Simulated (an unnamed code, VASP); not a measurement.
**Two plane-wave programs on ZrTaN**

```
Zr Ta N
1.0
     3.03254    0.00000    0.00000
     0.00000    3.03254    0.00000
     0.00000    0.00000    4.25981
Zr Ta N
1 1 1
Direct
  0.50000 0.50000 0.50000
  0.00000 0.00000 0.00000
  0.50000 0.50000 0.00000
```

Change from the starting cell: species swapped into the LiHPd type (P4/mmm, No. 123).

Alike in both runs: task relaxation of cell and atoms; functional PBE; k mesh 6 × 6 × 4; occupations gaussian, width 0.1 eV; no spin polarisation.

|  | VASP | unnamed code |
| --- | --- | --- |
| version | VASP 6.6.1 | unnamed code |
| potentials or method | VASP PAW PBE potentials, release 64 (Zr_sv, Ta_pv, N) | scalar-relativistic, plane waves, PAW |
| plane-wave cutoff (eV) | 600 | 420 |
| valence electrons in the cell | 28 | 30 |

```csv
,VASP,unnamed code,unnamed code less VASP
"gap on the k mesh at the Fermi level, each at its own relaxed structure (eV)",none,none,-
relaxed volume (Å³/atom),14.71,14.69,-0.021
relaxed cell length with the largest relative difference (Å),3.065,3.062,-0.0023
energy change over the relaxation (meV/atom),-224,-222,+2.1
```

A gap of «none» marks a metal or a gap that the smearing closes. The two sets of potentials don't hold the same shells in valence.

Caveats: the k mesh is coarse (spacing up to 0.37 Å⁻¹), so the values aren't converged. Spin-orbit coupling is left out, which matters for the levels of Ta.

Cost of the runs:

|  | VASP | unnamed code |
| --- | --- | --- |
| wall time | not given | 13 s |
| run on | 1 core | 1 thread |
| processor | AMD EPYC 7R43 (Zen 3) | Arm Neoverse V1 |
| launch command | `mpirun -np 1 vasp_std > vasp.out` | `dft run input.yaml --threads 1 --pin off --max-ram 2560MiB --backend cpu --events-out ev --progress --plain --runs-dir out` |

Each run was timed once on a host shared with other jobs, which can slow it. The unnamed code's time covers its whole relaxation, of 7 steps. The unnamed code was a development build.
